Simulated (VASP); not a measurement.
A VASP calculation is set up with these files.

INCAR:
```
LCHARG = .False.
IVDW = 12   ! D3, Becke-Johnson
SYSTEM = Sn
LASPH = .True.   ! aspherical one-centre terms
SIGMA = 0.1   ! width (eV)
PREC = Accurate
LWAVE = .False.
ENCUT = 520   ! plane-wave cut-off (eV)
LREAL = .False.   ! projection in real space or not
LMAXMIX = 4
ALGO = Normal   ! blocked Davidson
GGA = PE
ISIF = 2   ! forces and stress, cell fixed
EDIFF = 1E-7
NELM = 100
ISMEAR = 1
```

File POSCAR:
```
Sn
1
    0.0000000000     3.2517055740     3.2517055740
    3.2517055740     0.0000000000     3.2517055740
    3.2517055740     3.2517055740     0.0000000000
Sn
2
Direct
  0.0000000000   0.0000000000   0.0000000000
  0.2500000000   0.2500000000   0.2500000000
```

File KPOINTS:
```
Automatic mesh
0
Gamma
10 10 10
0 0 0
```

POTCAR, in this order: Sn_d (PBE.64 set). Program: vasp_std.

Problem. Write an equivalent input for Quantum ESPRESSO's pw.x.

Solution. One equivalent input (not run):
```
&CONTROL
  calculation = 'scf'
  pseudo_dir = './pseudo'
  outdir = './out'
  tprnfor = .true.
  tstress = .true.
/
&SYSTEM
  ibrav = 0
  nat = 2
  ntyp = 1
  ecutwfc = 72
  occupations = 'smearing'
  smearing = 'methfessel-paxton'
  degauss = 0.00735
  input_dft = 'pbe'
  vdw_corr = 'grimme-d3'
  dftd3_version = 4
  dftd3_threebody = .false.
/
&ELECTRONS
  conv_thr = 7.3e-09
  electron_maxstep = 100
/
ATOMIC_SPECIES
  Sn 118.710 Sn.upf
CELL_PARAMETERS angstrom
     0.0000000    3.2517056    3.2517056
     3.2517056    0.0000000    3.2517056
     3.2517056    3.2517056    0.0000000
ATOMIC_POSITIONS crystal
  Sn   0.0000000  0.0000000  0.0000000
  Sn   0.2500000  0.2500000  0.2500000
K_POINTS automatic
  10 10 10 0 0 0
```
Limits of the translation: the potentials are each code's own (VASP's PAW set, PseudoDojo norm-conserving files in pw.x), so ENCUT and ecutwfc are chosen apart and not converted; conv_thr bounds pw.x's estimated SCF error, while EDIFF bounds the energy change between steps.

The compound is Sn in the diamond structure, grey tin, stable below 13 °C. This cell is one point of a volume scan, at 0.97 of the reference volume.
